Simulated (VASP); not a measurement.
Data:

```xyz
2
Lattice="0.0000 3.2687 3.2687 3.2687 0.0000 3.2687 3.2687 3.2687 0.0000" Properties=species:S:1:pos:R:3 pbc="T T T"
Sn     3.2687     3.2687     3.2687
Sn     4.9030     4.9030     4.9030
```

The numbers are results of PBEsol GGA, VASP's PBE PAW potentials (set 64) (plane waves; VASP), not measurements. Numerical set-up: PREC = Normal, EDIFF = 1E-5, 400 eV cut-off, 8×8×8 Γ-centred mesh, Gaussian smearing of 0.050 eV, potentials Sn_d.

Unless said otherwise, spin-orbit coupling is left out, though it shifts the bands of the heavy elements here.

Q: Predict the energy per atom (σ→0), band gap (on the k-mesh) with the smallest direct gap where there is one.

A: 
The band gap (on the k-mesh) comes out as none (metal, semimetal or under 0.01 eV) and the energy per atom (σ→0) is -4.228 eV/atom.

Only differences to runs with the same potentials and settings are physical.

The compound is Sn in the diamond structure, grey tin, stable below 13 °C. It was relaxed first.
